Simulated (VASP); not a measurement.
Wanted: the native input for a VASP 6.6.1 run.

```yaml
Task: relaxation of cell and atoms
Functional: PBE
Potentials_or_basis: VASP PAW PBE potentials, release 64 (Tm_3, I), 4f in core
Cutoff: 500 eV
k_mesh: 3 × 3 × 3
Occupations: gaussian, width 0.2 eV
Spin: no spin polarisation
Dipole_correction: no
Further_INCAR_settings: ALGO = Normal; EDIFF = 1e-07; IBRION = 2; EDIFFG = -0.08; NSW = 36; ISIF = 3
```

The structure of TmI4 lies in POSCAR:

```
TmI4
1.0
    6.8285103800      0.0000000000      0.0000000000
   -3.4142551900      5.9136634600      0.0000000000
    0.0000000000      0.0000000000      5.3661207900
Tm I
1 4
Direct
    0.0000000000      0.0000000000      0.5000000000
    0.5000000000      0.0000000000      0.5000000000
    0.0000000000      0.5000000000      0.5000000000
    0.5000000000      0.5000000000      0.5000000000
    0.0000000000      0.0000000000      0.0000000000
```

The cell was generated, and may not be a known phase.

One way to write it, as run:

INCAR

```
ALGO     = Normal         # electronic algorithm
EDIFF    = 1E-7           # SCF threshold, eV
EDIFFG   = -0.08          # ionic threshold
ENCUT    = 500            # plane-wave cutoff, eV
GGA      = PE             # functional
GGA_COMPAT= F            
IBRION   = 2              # ionic algorithm
ISIF     = 3              # what is computed and relaxed
ISMEAR   = 0              # smearing method
LASPH    = T              # aspherical terms in the spheres
LCHARG   = F              # write CHGCAR
LMAXMIX  = 6              # l up to which the mixer works
LREAL    = F              # projectors in reciprocal space
LWAVE    = F              # write WAVECAR
NELM     = 200            # most SCF steps
NELMIN   = 4            
NSW      = 36             # ionic steps
PREC     = Accurate       # precision mode
SIGMA    = 0.2            # smearing width, eV
```

KPOINTS

```
k-points
0
Gamma
  3 3 3
```

Potentials or basis: VASP PAW PBE potentials, release 64 (Tm_3, I), 4f in core.

Launch:

```console
$ cat potpaw_PBE.64/Tm_3/POTCAR potpaw_PBE.64/I/POTCAR > POTCAR
$ mpirun -np 1 vasp_std > vasp.out
```

Results of the run:

The relaxed volume is 47.14 Å³/atom, the relaxed cell is a = 6.803 Å, b = 6.803 Å, c = 5.882 Å, α = 90.00°, β = 90.00°, γ = 120.00° and the space group after relaxing (to 0.1 Å) is P6/mmm (No. 191). The energy gained by relaxing is 91.2 meV/atom. The ionic steps are 5, the pressure after relaxing is 0.0 GPa and the band gap on the k mesh is zero (an odd number of electrons rules out a gap without spin polarisation).

Caveat: the k points lie up to 0.36 Å⁻¹ apart in the final cell, too coarse for converged energies and pressures of a metal; the highest band is partly filled, so the run has too few bands; spin-orbit coupling is left out, which moves the levels of the heavy elements; the 4f electrons are frozen in the core, so they carry no moment and show no levels; an odd number of electrons without spin polarisation forces a metal; a magnetic or distorted state may lie lower; the run has no spin polarisation.

Wall time 85 s on 1 thread of Intel(R) Xeon(R) 6975P-C (Granite Rapids), on a shared host, peak memory 0.33 GiB.
